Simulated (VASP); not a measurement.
Method: PBE GGA with D3 dispersion (Becke-Johnson damping), VASP's PBE PAW potentials (set 64) (plane waves; VASP 6.6.1).

VASP ran on this input.

File KPOINTS:
```
Automatic
0
gamma
 9 9 1
0 0 0
```

### INCAR
```
# general
SYSTEM =TiSe2 monolayer
PREC   =Accurate
ENCUT  =400   # plane-wave cut-off (eV)
LREAL  =.False.
LASPH  =.True.

# electronic loop
EDIFF  =1E-6   # SCF stop (eV)
NELM   =100   # most electronic steps
ALGO   =Normal
LMAXMIX=4

# smearing
ISMEAR =1
SIGMA  =0.1   # width (eV)

# functional
GGA    =PE
IVDW   =12

# ions
IBRION =2   # conjugate gradients
NSW    =60   # most ionic steps
ISIF   =4
EDIFFG =-0.02   # ionic stop

# output
LWAVE  =.False.
LCHARG =.False.
```

**POSCAR**
```
TiSe2 monolayer
1
    3.4921436661     0.0000000000    -0.0000000000
   -1.7460718330     3.0242851891     0.0000000000
    0.0000000000     0.0000000000    19.5912167057
Se Ti
2 1
Direct
  0.6666670000   0.3333330000   0.4202977420
  0.3333330000   0.6666670000   0.5797022580
  0.0000000000   0.0000000000   0.5000000000
```

POTCAR, in this order: Se Ti_sv (PBE.64 set). Program: vasp_std.

The cell holds a wide vacuum, so values per volume refer to the whole cell.

Problem. Estimate the energy per atom (σ→0), dispersion energy, band gap (on the k-mesh).

Solution. 
```yaml
energy per atom (σ→0): -6.367 eV/atom
dispersion_energy: -916 meV
band gap (on the k-mesh): none (metal, semimetal or under 0.01 eV)
```

**OSZICAR**
```
...
DAV:   6    -0.181833636946E+02   -0.37354E-05   -0.13861E-06   280   0.850E-03    0.241E-03
DAV:   7    -0.181833718252E+02   -0.81305E-05   -0.16222E-06   344   0.587E-03    0.151E-03
DAV:   8    -0.181833834574E+02   -0.11632E-04   -0.15031E-06   344   0.597E-03    0.112E-03
DAV:   9    -0.181833901726E+02   -0.67152E-05   -0.60217E-07   328   0.277E-03    0.532E-04
DAV:  10    -0.181833946786E+02   -0.45060E-05   -0.49688E-07   328   0.199E-03    0.245E-04
DAV:  11    -0.181833964490E+02   -0.17704E-05   -0.24434E-07   312   0.137E-03    0.191E-04
DAV:  12    -0.181833968842E+02   -0.43515E-06   -0.70112E-08   272   0.832E-04
   2 F= -.19099650E+02 E0= -.19099535E+02  d E =-.145036E-03
```

The cell is a 1T sheet with vacuum, built from a generated structure. It is the undistorted 1×1 cell, which can't show the 2×2 charge-density wave that TiSe2 forms at low temperature, so the missing gap holds for the undistorted sheet only.
